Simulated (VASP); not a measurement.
Method: PBE GGA, VASP's PBE PAW potentials (set 64) (plane waves; VASP).

A VASP calculation is set up with these files.

**POSCAR**
```
Sr
1.0
 -0.0451384238   3.0092282540   3.0092282540
  2.9640898302   0.0000000000   2.9640898302
  3.0092282540   3.0092282540  -0.0451384238
Sr
1
Cart
  0.0000000000   0.0000000000   0.0000000000
```

KPOINTS:
```
Automatic mesh
0
Gamma
8 8 8
0 0 0
```

### INCAR
```
SYSTEM = Sr
PREC = Accurate
ENCUT = 480
EDIFF = 1E-7
NELM = 100
ALGO = Normal
LREAL = .FALSE.
LASPH = .TRUE.
ISMEAR = 0
SIGMA = 0.05
GGA = PE
LMAXMIX = 4
LWAVE = .FALSE.
LCHARG = .FALSE.
ISIF = 2
```

POTCAR, in this order: Sr_sv (PBE.64 set). Program: vasp_std.

Output

**OSZICAR**
```
       N       E                     dE             d eps       ncg     rms          rms(c)
DAV:   1     0.363843225390E+02    0.36384E+02   -0.47617E+03  1710   0.905E+02
DAV:   2    -0.204559941692E-01   -0.36405E+02   -0.35943E+02  1915   0.161E+02
DAV:   3    -0.157424289100E+01   -0.15538E+01   -0.15391E+01  2515   0.273E+01
DAV:   4    -0.163948657087E+01   -0.65244E-01   -0.65191E-01  2531   0.480E+00
DAV:   5    -0.164032768285E+01   -0.84111E-03   -0.84077E-03  2669   0.400E-01    0.111E+01
DAV:   6    -0.164085387417E+01   -0.52619E-03   -0.62800E-03  2233   0.109E+00    0.625E+00
DAV:   7    -0.164114913711E+01   -0.29526E-03   -0.11042E-02  1922   0.144E+00    0.286E-01
DAV:   8    -0.164114552167E+01    0.36154E-05   -0.18148E-03  2647   0.260E-01    0.124E-01
DAV:   9    -0.164116186002E+01   -0.16338E-04   -0.21493E-05  2333   0.532E-02    0.358E-02
DAV:  10    -0.164117642808E+01   -0.14568E-04   -0.10635E-05  2164   0.347E-02    0.373E-02
DAV:  11    -0.164117573776E+01    0.69032E-06   -0.55545E-07  2381   0.754E-03    0.123E-02
DAV:  12    -0.164117500707E+01    0.73069E-06   -0.27975E-07  2133   0.447E-03    0.435E-03
DAV:  13    -0.164117509537E+01   -0.88300E-07   -0.10441E-08  1089   0.108E-03
   1 F= -.16411751E+01 E0= -.16407518E+01  d E =-.846505E-03
```

File OUTCAR:
```
------------------------ aborting loop because EDIFF is reached ----------------------------------------
  FORCE on cell =-STRESS in cart. coord.  units (eV):
  Direction    XX          YY          ZZ          XY          YZ          ZX
  --------------------------------------------------------------------------------------
  Total        0.0052377     -0.0003323      0.0052377     -0.0000000      0.0000000      0.1371377
  in kB        0.1540116     -0.0097709      0.1540116     -0.0000000      0.0000000      4.0324575
  external PRESSURE =       0.0994175 kB  Pullay stress =       0.0000000 kB
  volume of cell :       54.49
      direct lattice vectors                 reciprocal lattice vectors
    -0.045138424  3.009228254  3.009228254    -0.163700057  0.166155558  0.163700057
     2.964089830  0.000000000  2.964089830     0.168685846 -0.166155558  0.168685846
     3.009228254  3.009228254 -0.045138424     0.163700057  0.166155558 -0.163700057
 POSITION                                       TOTAL-FORCE (eV/Angst)
 -----------------------------------------------------------------------------------
      0.00000      0.00000      0.00000         0.000000     -0.000000      0.000000
 -----------------------------------------------------------------------------------
    total drift:                               -0.000000     -0.000000     -0.000000
  FREE ENERGIE OF THE ION-ELECTRON SYSTEM (eV)
  ---------------------------------------------------
  free  energy   TOTEN  =        -1.6411750954 eV

  energy  without entropy=       -1.6403285904  energy(sigma->0) =       -1.64075184
```
(Selected blocks of OUTCAR.)

The compound is Sr in the fcc structure. This cell was strained or had an atom moved on purpose.
